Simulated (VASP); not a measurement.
A cell of NbN (rock salt) near equilibrium:

```
CELL_PARAMETERS angstrom
      0.00000     2.18867     2.18867
      2.18867     0.00000     2.18867
      2.18867     2.18867     0.00000
ATOMIC_POSITIONS crystal
  Nb 0.00000 0.00000 0.00000
  N  0.50000 0.50000 0.50000
```

Computed with PBEsol GGA, VASP's PBE PAW potentials (set 64) (plane waves; VASP).

```json
[
 {"run": "as it is", "ΔE (meV/atom)": "0.0", "σxx": "0.02", "σyy": "0.02", "σzz": "0.02", "largest shear component, with its sign (GPa)": "0.00"},
 {"run": "after one change", "ΔE (meV/atom)": "43.6", "σxx": "23.21", "σyy": "23.21", "σzz": "23.21", "largest shear component, with its sign (GPa)": "0.00"}
]
```
Stress is in GPa, positive when the cell is compressed.

Task: Name the change that produced these shifts.
(A) uniaxial strain of +0.5 % along y
(B) isotropic strain of -2.0 %
(C) uniaxial strain of -3.0 % along z
(D) biaxial strain of -3.0 % in the xz plane

Result: B, isotropic strain of -2.0 %

The compound is NbN in the rock salt structure, the cubic δ form, which competes with hexagonal ones.
